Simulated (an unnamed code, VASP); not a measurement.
One calculation of Al3BP2, two programs

```
Al B P
1.0
     5.77903    0.00000    0.00000
    -2.88952    5.00479    0.00000
     0.00000    0.00000    3.02459
Al B P
3 1 2
Cartesian
  2.8895 0.0000 1.5123
  1.4448 2.5024 1.5123
  -1.4448 2.5024 1.5123
  0.0000 0.0000 0.0000
  0.0000 3.3365 0.0000
  2.8895 1.6683 0.0000
```

Change from the starting cell: species swapped into the EuB2Rh3 type (P6/mmm, No. 191).

Alike in both runs: task relaxation of cell and atoms; functional PBE; k mesh 3 × 3 × 6; occupations gaussian, width 0.1 eV; no spin polarisation.

```csv
,VASP,unnamed code
version,VASP 6.6.1,unnamed code
potentials or method,"VASP PAW PBE potentials, release 64 (Al, B, P)","scalar-relativistic, plane waves, PAW"
plane-wave cutoff (eV),600,420
valence electrons in the cell,22,22
```

```csv
,VASP,unnamed code,unnamed code less VASP
"gap on the k mesh at the Fermi level, each at its own relaxed structure (eV)",none,none,-
relaxed volume (Å³/atom),18.31,18.26,-0.047
relaxed cell length with the largest relative difference (Å),6.171,6.163,-0.0077
energy change over the relaxation (meV/atom),-300,-303,-2.9
```

A gap of «none» marks a metal or a gap that the smearing closes.

Caveats: the k mesh is coarse (spacing up to 0.42 Å⁻¹), so the values aren't converged; the volume moved by over 15 % (VASP).

Run times:

- unnamed code: 16 s of wall time on 1 thread of an Intel Xeon at 2.7 GHz, started by `dft run input.yaml --threads 1 --pin off --max-ram 2560MiB --backend cpu --events-out ev --progress --plain --runs-dir out`.

Each run was timed once on a host shared with other jobs, which can slow it. The unnamed code's time covers its whole relaxation, of 6 steps. The unnamed code was a development build. These times show the scale of the cost.
